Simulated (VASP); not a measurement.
VASP runs on CuI (space group P-3m1) share one base input (LDA (Ceperley-Alder, Perdew-Zunger), plane waves, VASP's LDA PAW potentials (set 64)) and change the settings named in each case.

### KPOINTS
```
Automatic mesh
0
Gamma
8 8 4
0 0 0
```

### POSCAR
```
CuI
1
    4.1286200000     0.0000000000     0.0000000000
   -2.0643100000     3.5754900000     0.0000000000
    0.0000000000     0.0000000000     7.4781100000
Cu I
2 2
Direct
  0.6666670000   0.3333330000   0.5899500000
  0.3333330000   0.6666670000   0.4100500000
  0.3333330000   0.6666670000   0.7547500000
  0.6666670000   0.3333330000   0.2452500000
```

**INCAR**
```
# general
SYSTEM  = CuI
PREC    = Accurate
ENCUT   = 300
LREAL   = .False.
LASPH   = .True.

# electronic loop
EDIFF   = 1E-6
NELM    = 100   # most electronic steps
ALGO    = Normal   # blocked Davidson
LMAXMIX = 4   # l cut-off of mixed one-centre charges

# smearing
ISMEAR  = 0   # Gaussian
SIGMA   = 0.01

# ions
ISIF    = 2   # forces and stress, cell fixed

# output
LWAVE   = .False.
LCHARG  = .False.
```

POTCAR, in this order: Cu I (LDA.64 set). Program: vasp_std.

```tsv
change	E(σ→0) (eV/atom)	pressure (GPa)
base run	-3.4737	-3.97
GGA = PS, POTCAR Cu I (PBE.64 set)	-3.1678	(withheld)
GGA_COMPAT = .FALSE., LNONCOLLINEAR = .TRUE., LSORBIT = .TRUE., MAGMOM = 0.0 0.0 0.0 0.0 0.0 0.0 0.0 0.0 0.0 0.0 0.0 0.0, program vasp_ncl	-3.5439	-3.80
KPOINTS 2×2×1 Γ-centred mesh	-3.2325	-1.16
LDAU = .TRUE., LDAUJ = 0 0, LDAUL = 2 -1, LDAUTYPE = 2, LDAUU = 8.0 0	-2.4468	-3.27
```

Task: Some entries are withheld; supply them.

Result: 
- GGA = PS, POTCAR Cu I (PBE.64 set), pressure (GPa): -2.13

Energies of different potentials or functionals have different zeros.  Unless said otherwise, spin-orbit coupling is left out, though it shifts the bands of the heavy elements here. At 300 eV the pressure can carry a Pulay error.

Left out are runs that ran out of time, are held back, or changed the cell or the kind of run, fixed moments of cells without a moment, rows past the twelfth, gaps on odd meshes, pressures of charged cells and columns that move by less than the noise.

The structure comes from a computed database's CuI entry (P-3m1); how it stands against other phases isn't given here. The cell was not relaxed at this level.
